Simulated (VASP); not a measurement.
# W3N4 (P1) in VASP: further runs

Runs on W3N4. Level: PBE. Tasks: single point.

Program: VASP 6.6.1. These are calculated values, not measurements. Logs are shortened: lines on timing, memory, paths and dates and some standing lists are left out, and cuts for length are marked.

### 1 Starting point

The typed cell holds 7 atoms: a = 4.030 Å, b = 4.091 Å, c = 4.119 Å, α = 88.12°, β = 88.26°, γ = 89.32°.

The cell was built by a generator and needn't be a form met in nature.

### 2 Single point, PBE

The input, INCAR:

```
PREC = Accurate ; ENCUT = 520
EDIFF = 1E-6 ; ISMEAR = -1
SIGMA = 0.05 ; LREAL = False
LASPH = True ; NELM = 80
ALGO = Normal ; ISIF = 2
LWAVE = False ; LCHARG = False
GGA = PE ; NBANDS = 40
```

The input, KPOINTS:

```
Automatic mesh
0
Gamma
  4 4 4
```

The input, POSCAR:

```
W3N4
1.0
    4.0295070000      0.0235170000      0.0617990000
    0.0235170000      4.0899190000      0.0671270000
    0.0617990000      0.0671270000      4.1174950000
N W
4 3
Direct
    0.5370746641      0.4849236604      0.5317550725
    0.4849557806      0.0148175822      1.0020198101
   -0.0150139967      0.4630544704      1.0211063748
    0.9980989547     -0.0098370966      0.5215879600
    0.4862522462      0.4998047000      0.0114122075
    0.0037899584      0.5021874187      0.4997393924
    0.5042316836      0.9933226689      0.4977092177
```

Potentials or basis: VASP PAW PBE potentials, release 64 (N, W_sv).

The run is started by

```sh
cat potpaw_PBE.64/N/POTCAR potpaw_PBE.64/W_sv/POTCAR > POTCAR
mpirun -np 1 vasp_std > vasp.out
```

OUTCAR:

```text
PREC = Accurate
   ENCUT = 520
   EDIFF = 1E-6
   ISMEAR = -1
   LREAL = False
   LASPH = True
   NELM = 80
   ISIF = 2
   GGA = PE

 ion  position               nearest neighbor table
   1  0.537  0.485  0.532-   6 1.88   5 1.98   7 2.03   7 2.08   6 2.16   5 2.16
   2  0.485  0.015  0.002-   5 1.99   7 2.04   7 2.08   5 2.11
   3  0.985  0.463  0.021-   6 1.99   5 2.02   5 2.03   6 2.15
   4  0.998  0.990  0.522-   7 2.00   6 2.00   7 2.04   6 2.09
   5  0.486  0.500  0.011-   1 1.98   2 1.99   3 2.02   3 2.03   2 2.11   1 2.16   6 2.75   7 2.84
                             7 2.88   7 2.89   6 2.91   6 2.92   6 2.94   7 3.01
   6  0.004  0.502  0.500-   1 1.88   3 1.99   4 2.00   4 2.09   3 2.15   1 2.16   5 2.75   7 2.83
                             7 2.86   7 2.88   5 2.91   7 2.91   5 2.92   5 2.94
   7  0.504  0.993  0.498-   4 2.00   1 2.03   4 2.04   2 2.04   2 2.08   1 2.08   6 2.83   5 2.84
                             6 2.86   5 2.88   6 2.88   5 2.89   6 2.91   5 3.01

  LATTYP: Found a triclinic cell.
 ALAT       =     4.0905374353
 B/A-ratio  =     1.3955984836
 C/A-ratio  =     1.7224124320
 COS(alpha) =     0.0019981488
 COS(beta)  =     0.5929785502
 COS(gamma) =     0.6928832770

  Lattice vectors:

 A1 = (   0.0235170000,   4.0899190000,   0.0671270000)
 A2 = (  -0.0382820000,   4.0227920000,  -4.0503680000)
 A3 = (  -3.9441910000,   4.1335290000,   4.1228230000)

Analysis of symmetry for initial positions (statically):
=====================================================================
 Subroutine PRICEL returns:
 Original cell was already a primitive cell.

 Routine SETGRP: Setting up the symmetry group for a
 triclinic supercell.

 Subroutine GETGRP returns: Found  1 space group operations
 (whereof  1 operations were pure point group operations)
 out of a pool of  2 trial point group operations.

The static configuration has the point symmetry C_1 .

Analysis of symmetry for dynamics (positions and initial velocities):
=====================================================================
 Subroutine PRICEL returns:
 Original cell was already a primitive cell.

 Routine SETGRP: Setting up the symmetry group for a
 triclinic supercell.

 Subroutine GETGRP returns: Found  1 space group operations
 (whereof  1 operations were pure point group operations)
 out of a pool of  2 trial point group operations.

The dynamic configuration has the point symmetry C_1 .

 Subroutine INISYM returns: Found  1 space group operations
 (whereof  1 operations are pure point group operations),
 and found     1 'primitive' translations

----------------------------------------------------------------------------------------

                                     Primitive cell

  volume of cell :      67.8219

  direct lattice vectors                    reciprocal lattice vectors
     4.029507000  0.023517000  0.061799000     0.248234091 -0.001366560 -0.003703438
     0.023517000  4.089919000  0.067127000    -0.001366560  0.244576584 -0.003966791
     0.061799000  0.067127000  4.117495000    -0.003703438 -0.003966791  0.242986366

  length of vectors
     4.030049482  4.090537435  4.118505824     0.248265476  0.244612567  0.243046960

  position of ions in fractional coordinates (direct lattice)
     0.537074664  0.484923660  0.531755072
     0.484955781  0.014817582  0.002019810
     0.984986003  0.463054470  0.021106375
     0.998098955  0.990162903  0.521587960
     0.486252246  0.499804700  0.011412208
     0.003789958  0.502187419  0.499739392
     0.504231684  0.993322669  0.497709218

  ion indices of the primitive-cell ions
   primitive index   ion index
                 1           1
                 2           2
                 3           3
                 4           4
                 5           5
                 6           6
                 7           7

----------------------------------------------------------------------------------------

 KPOINTS: Automatic mesh

Automatic generation of k-mesh.
 Grid dimensions read from file:
 generate k-points for:    4    4    4

 Generating k-lattice:

  Cartesian coordinates                     Fractional coordinates (reciprocal lattice)
     0.062058523 -0.000341640 -0.000925859     0.250000000  0.000000000  0.000000000
    -0.000341640  0.061144146 -0.000991698     0.000000000  0.250000000 -0.000000000
    -0.000925859 -0.000991698  0.060746592     0.000000000 -0.000000000  0.250000000

  Length of vectors
     0.062066369  0.061153142  0.060761740

  Shift w.r.t. Gamma in fractional coordinates (k-lattice)
     0.000000000  0.000000000  0.000000000

 Subroutine IBZKPT returns following result:
 ===========================================

 Found     36 irreducible k-points:

 Following reciprocal coordinates:
            Coordinates               Weight
  0.000000  0.000000  0.000000      1.000000
  0.250000 -0.000000 -0.000000      2.000000
  0.500000 -0.000000 -0.000000      1.000000
 -0.000000  0.250000 -0.000000      2.000000
  0.250000  0.250000  0.000000      2.000000
  0.500000  0.250000 -0.000000      2.000000
[... 16 lines left out ...]
  0.000000 -0.250000  0.250000      2.000000
  0.250000 -0.250000  0.250000      2.000000
 [... further k-points ...]
   k-points           NKPTS =     36   k-points in BZ     NKDIM =     36   number of bands    NBANDS=     40
   number of dos      NEDOS =    301   number of ions     NIONS =      7
   total plane-waves  NPLWV =  28800
   dimension x,y,z NGX =    30 NGY =   30 NGZ =   32
   dimension x,y,z NGXF=    60 NGYF=   60 NGZF=   64
   ions per type =               4   3
   NGX,Y,Z   is equivalent  to a cutoff of  12.38, 12.19, 12.92 a.u.
   NGXF,Y,Z  is equivalent  to a cutoff of  24.75, 24.38, 25.83 a.u.
 SYSTEM =  unknown system
   PREC   = accura    normal or accurate (medium, high low for compatibility)
   ISTART =      0    job   : 0-new  1-cont  2-samecut
   ICHARG =      2    charge: 1-file 2-atom 10-const
   ISPIN  =      1    spin polarized calculation?
   LNONCOLLINEAR =      F non collinear calculations
   LSORBIT =      F    spin-orbit coupling
   LASPH  =      T    aspherical Exc in radial PAW
   ENCUT  =  520.0 eV  38.22 Ry    6.18 a.u.   7.49  7.61  7.66*2*pi/ulx,y,z
   NELM   =     80;   NELMIN=  2; NELMDL= -5     # of ELM steps
   EDIFF  = 0.1E-05   stopping-criterion for ELM
   LREAL  =      F    real-space projection
   EDIFFG = 0.1E-04   stopping-criterion for IOM
   NSW    =      0    number of steps for IOM
   IBRION =     -1    ionic relax: 0-MD 1-quasi-New 2-CG
   NFREE  =      0    steps in history (QN), initial steepest desc. (CG)
   ISIF   =      2    stress and relaxation
   ISYM   =      2    0-nonsym 1-usesym 2-fastsym
   POTIM  = 0.5000    time-step for ionic-motion
   TEBEG  =    0.0;   TEEND  =   0.0 temperature during run
   PSTRESS=    0.0 pullay stress
   NELECT =      62.0000    total number of electrons
   NUPDOWN=      -1.0000    fix difference up-down
   EMIN   =  10.00;   EMAX   =-10.00  energy-range for DOS
   EFERMI =   0.00;   METHOD = LEGACY
   ISMEAR =    -1;   SIGMA  =   0.05  broadening in eV -4-tet -1-fermi 0-gaus
   EFERMI_NEDOS =   21; number of points for ismear=-14 and -15
   IALGO  =     38    algorithm
   IMIX   =      4    mixing-type and parameters
     AMIX     =   0.40;   BMIX     =  1.00
     AMIX_MAG =   1.60;   BMIX_MAG =  1.00
  volume/ion in A,a.u.               =       9.69        65.38
  Fermi-wavevector in a.u.,A,eV,Ry     =   1.588847  3.002485 34.347010  2.524434
  Thomas-Fermi vector in A             =   2.687787
   LORBIT       =      0    0 simple, 1 ext, 2 COOP (PROOUT), +10 PAW based schemes
   GGA     = PE    functional components
   LHFCALC =     F    Hartree Fock is set to
   AEXX    =    0.0000 exact exchange contribution
   IVDW    =     0    specifies the selected vdW correction
   LEPSILON=     F    determine dielectric tensor
   LRPA    =     F    only Hartree local field effects (RPA)
 non-spin polarized calculation
  energy-cutoff  :      520.00
  volume of cell :       67.82
 maximum number of plane-waves:      1840
 NGX is ok and might be reduce to    30
   NGX = 15   NGY = 15   NGZ = 15

 number of electron      62.0000002 magnetization

 Free energy of the ion-electron system (eV)
  ---------------------------------------------------
  ext. energy  EPLUGINS =         0.00000000
  ---------------------------------------------------
  free energy    TOTEN  =       -71.05305230 eV

  energy without entropy =      -71.02175922  energy(sigma->0) =      -71.03740576

 E-fermi :  12.0863     XC(G=0): -13.5617

 val. band max:       12.0789459431   @ k =   0.2500   0.2500   0.5000
 cond. band min:      12.1030608268   @ k =  -0.2500   0.2500   0.5000
 fundamental gap:      0.0241148838
 Fermi energy:        12.0863404823

 k-point     1 :       0.0000    0.0000    0.0000
  band No.  band energies     occupation
      1     -63.6184      2.00000
      2     -63.5175      2.00000
      3     -63.4320      2.00000
      4     -28.5393      2.00000
      5     -28.4378      2.00000
      6     -28.3289      2.00000
[... 32 lines left out ...]
     39      15.3044      0.00000
     40      15.3592      0.00000

 k-point     2 :       0.2500   -0.0000   -0.0000
  band No.  band energies     occupation
      1     -63.6052      2.00000
      2     -63.5285      2.00000
      3     -63.4338      2.00000
      4     -28.4541      2.00000
      5     -28.3745      2.00000
      6     -28.2626      2.00000
[... 32 lines left out ...]
     39      15.0538      0.00000
     40      15.2911      0.00000

 k-point     3 :       0.5000   -0.0000   -0.0000
  band No.  band energies     occupation
      1     -63.5848      2.00000
      2     -63.5468      2.00000
      3     -63.4354      2.00000
      4     -28.3142      2.00000
      5     -28.2943      2.00000
      6     -28.1610      2.00000
[... 32 lines left out ...]
     39      15.1979      0.00000
     40      15.8075      0.00000

 k-point     4 :      -0.0000    0.2500   -0.0000
  band No.  band energies     occupation
      1     -63.6079      2.00000
      2     -63.5250      2.00000
      3     -63.4347      2.00000
      4     -28.4791      2.00000
      5     -28.3543      2.00000
      6     -28.2773      2.00000
[... 32 lines left out ...]
     39      14.9359      0.00000
     40      15.3399      0.00000
[... 772 lines left out ...]
     39      18.0441      0.00000
     40      18.3633      0.00000

 k-point    23 :       0.0000   -0.2500    0.2500
  band No.  band energies     occupation
      1     -63.6019      2.00000
      2     -63.5245      2.00000
      3     -63.4409      2.00000
      4     -28.4179      2.00000
      5     -28.3849      2.00000
      6     -28.1605      2.00000
[... 32 lines left out ...]
     39      15.6671      0.00000
     40      17.0466      0.00000

 k-point    24 :       0.2500   -0.2500    0.2500
  band No.  band energies     occupation
      1     -63.5943      2.00000
      2     -63.5308      2.00000
      3     -63.4416      2.00000
      4     -28.6389      2.00000
      5     -28.1915      2.00000
      6     -28.0995      2.00000
[... 32 lines left out ...]
     39      17.0667      0.00000
     40      17.5291      0.00000

 [... further k-points ...]

------------------------ aborting loop because EDIFF is reached ----------------------------------------

  FORCE on cell =-STRESS in cart. coord.  units (eV):
  Direction    XX          YY          ZZ          XY          YZ          ZX
  --------------------------------------------------------------------------------------
  -------------------------------------------------------------------------------------
  Total       26.6786885     18.0781508     17.2312669     -0.2421225     -0.1505770     -0.8596743
  in kB      630.2384829    427.0654590    407.0592702     -5.7197306     -3.5571245    -20.3083371
  external PRESSURE =     488.1210707 kB  Pullay stress =       0.0000000 kB

 VOLUME and BASIS-vectors are now :
 -----------------------------------------------------------------------------
  energy-cutoff  :      520.00
  volume of cell :       67.82
      direct lattice vectors                 reciprocal lattice vectors
     4.029507000  0.023517000  0.061799000     0.248234091 -0.001366560 -0.003703438
     0.023517000  4.089919000  0.067127000    -0.001366560  0.244576584 -0.003966791
     0.061799000  0.067127000  4.117495000    -0.003703438 -0.003966791  0.242986366

 POSITION                                       TOTAL-FORCE (eV/Angst)
 -----------------------------------------------------------------------------------
      2.20841      2.03162      2.25524        -2.389267     -0.326578     -0.107146
      1.95461      0.07214      0.03928         0.346659     -1.035142     -0.519306
      3.98120      1.91844      0.17886        -0.165114      1.190183     -1.364800
      4.07737      4.10817      2.27578         0.190740      0.751946     -0.292413
      1.97182      2.05636      0.11059        -1.009990      1.135762      2.774735
      0.05797      2.08754      2.09162         4.376838     -0.303517      0.277389
      2.08592      4.10788      2.14715        -1.349865     -1.412654     -0.768459
 -----------------------------------------------------------------------------------
    total drift:                                0.000318      0.000047      0.000047

  FREE ENERGIE OF THE ION-ELECTRON SYSTEM (eV)
  ---------------------------------------------------
  free  energy   TOTEN  =       -71.0530523024 eV

  energy  without entropy=      -71.0217592175  energy(sigma->0) =      -71.03740576
```

Run time: 52 s. Hardware: 1 thread of Intel Xeon Platinum 8488C (Sapphire Rapids), shared host; peak memory 0.21 GiB.

What came out:

```yaml
Free_energy: -71.0531 eV
Pressure: 48.8 GPa
Largest_force: 4.396 eV/Å
Band_gap_on_the_k_mesh: none (metal or under the smearing width)
```

Forces in eV/Å, atoms in the order of the input:
```
N   -2.389 -0.327 -0.107
N    0.347 -1.035 -0.519
N   -0.165  1.190 -1.365
N    0.191  0.752 -0.292
W   -1.010  1.136  2.775
W    4.377 -0.304  0.277
W   -1.350 -1.413 -0.768
```

Stress tensor (GPa, compression positive):
```
63.02 -0.57 -2.03
-0.57 42.71 -0.36
-2.03 -0.36 40.71
```

Levels at points of the mesh, in eV from the Fermi level:
```csv
k point,band 27,band 28,band 29,band 30,band 31,band 32,band 33,band 34,band 35,band 36
"(0.00, 0.00, 0.00)",-3.59,-3.43,-2.55,-2.40,-2.25,-0.95,-0.48,-0.34,-0.05,0.42
"(0.50, 0.00, 0.00)",-3.71,-3.56,-3.54,-1.78,-0.79,-0.09,0.35,0.94,1.40,2.08
"(0.00, 0.50, 0.00)",-3.80,-3.58,-3.22,-1.76,-0.86,-0.38,0.32,0.48,1.30,2.12
"(0.50, 0.50, 0.00)",-5.67,-1.54,-0.71,-0.60,0.41,0.75,1.33,1.53,1.77,2.42
"(0.00, 0.00, 0.50)",-3.90,-3.67,-3.50,-1.99,-0.96,-0.50,0.29,0.63,0.93,2.07
"(0.50, 0.00, 0.50)",-5.61,-1.65,-0.72,-0.18,0.35,0.57,1.14,1.49,1.95,2.24
"(0.00, 0.50, 0.50)",-5.46,-1.81,-0.72,-0.64,-0.05,0.45,0.77,1.16,2.07,2.31
"(0.50, 0.50, 0.50)",-3.26,-2.81,0.77,1.14,1.48,1.77,2.10,2.21,2.72,2.96
```

Caveat: the k mesh is coarse (spacing up to 0.39 Å⁻¹), so the values aren't converged; the pressure on the cell as given is tens of GPa; forces of over 1 eV/Å show positions far from the minimum, so gaps and moduli don't describe the material at rest.

### 3 Single point, PBE

The input, INCAR:

```
SYSTEM = W3N4
PREC = Accurate
ENCUT = 520
EDIFF = 1E-7
ISMEAR = -1
SIGMA = 0.05
LREAL = .FALSE.
LASPH = .TRUE.
NELM = 80
ALGO = Fast
ISIF = 2
LWAVE = .FALSE.
LCHARG = .FALSE.
GGA = PE
NBANDS = 40
```

The input, KPOINTS:

```
regular mesh
0
G
  4 4 4
  0 0 0
```

The input, POSCAR:

```
W3N4
1.0
    4.0295070000      0.0235170000      0.0617990000
    0.0235170000      4.0899190000      0.0671270000
    0.0617990000      0.0671270000      4.1174950000
N W
4 3
Direct
    0.4896543817      0.4571716549      0.5568364472
    0.4815484263     -0.0160563374      0.9843661261
   -0.0442276392      0.4932121988      0.9811276926
    0.9993930711      0.0094278880      0.5277902321
    0.4652959163      0.5038318446      0.0315253467
    0.0226284405      0.5104350625      0.4951478048
    0.5123496333      0.9817493983      0.4841949810
```

Potentials or basis: VASP PAW PBE potentials, release 64 (N, W_sv).

The run is started by

```sh
cat potpaw_PBE.64/N/POTCAR potpaw_PBE.64/W_sv/POTCAR > POTCAR
mpirun -np 1 vasp_std > vasp.out
```

It took 71 s on 1 thread of Intel Xeon Platinum 8488C (Sapphire Rapids), shared host; peak memory 0.21 GiB.

Results (log left out):

| Item | Value |
| --- | --- |
| Free energy | -71.5442 eV |
| Pressure | 48.4 GPa |
| Largest force | 3.901 eV/Å |
| Band gap on the k mesh | none (metal or under the smearing width) |

Forces on the atoms (eV/Å):
```
N    2.810  1.166 -0.334
N    0.172  1.458  0.077
N    1.390  0.102  1.361
N   -0.079 -0.111 -0.995
W   -0.269 -0.563  2.146
W   -3.390  0.478 -1.871
W   -0.634 -2.529 -0.385
```

Stress tensor (GPa, compression positive):
```
55.16 -3.37 -1.11
-3.37 44.57 -2.53
-1.11 -2.53 45.58
```

Levels at points of the mesh, in eV from the Fermi level:
```csv
k point,band 29,band 30,band 31,band 32,band 33,band 34
"(0.00, 0.00, 0.00)",-2.27,-2.13,-1.85,-0.79,-0.08,0.22
"(0.50, 0.00, 0.00)",-3.10,-1.80,-1.52,0.01,0.88,1.32
"(0.00, 0.50, 0.00)",-2.69,-1.44,-0.89,-0.59,0.34,1.63
"(0.50, 0.50, 0.00)",-1.24,-0.61,0.36,1.11,1.65,1.79
"(0.00, 0.00, 0.50)",-2.89,-1.54,-1.49,-1.28,0.62,1.95
"(0.50, 0.00, 0.50)",-1.26,-0.08,0.53,1.10,1.24,1.82
"(0.00, 0.50, 0.50)",-1.45,-0.95,0.63,1.04,1.32,1.64
"(0.50, 0.50, 0.50)",0.70,1.14,1.61,1.72,1.88,2.38
```

Caveat: the k mesh is coarse (spacing up to 0.39 Å⁻¹), so the values aren't converged; the pressure on the cell as given is tens of GPa; forces of over 1 eV/Å show positions far from the minimum, so gaps and moduli don't describe the material at rest.
